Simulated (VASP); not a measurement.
Data:

```xyz
2
Lattice="1.3119 -2.2722 0.0000 1.3119 2.2722 0.0000 0.0000 0.0000 4.6102" Properties=species:S:1:pos:R:3 pbc="T T T"
Zn     1.3119     0.7574     1.1526
Zn     1.3119    -0.7574     3.4577
```

Computed with PBE GGA with D3 dispersion (zero damping), VASP's PBE PAW potentials (set 64) (plane waves; VASP). Numerical set-up: 520 eV cut-off, 16×16×8 Γ-centred mesh, first-order Methfessel-Paxton smearing of 0.10 eV, potentials Zn.

**Question.** The ions and cell shape at fixed volume are relaxed. What does this cell relax into?

**Answer.** 
```xyz
2
Lattice="1.2952 -2.2434 0.0000 1.2952 2.2434 0.0000 0.0000 0.0000 4.7294" Properties=species:S:1:pos:R:3 pbc="T T T"
Zn     1.2952     0.7478     1.1824
Zn     1.2952    -0.7478     3.5471
```
Space group P6_3/mmc (194), at a tolerance of 0.03 Å.

**Question.** How much energy does the relaxation gain?

**Answer.** The energy (σ→0) changes by -4.3 meV/atom, in 7 ionic steps.

The compound is Zn in the hcp structure. This cell is one point of a volume scan, at 0.97 of the reference volume. Symmetry was kept, so distortions that lower it aren't found.
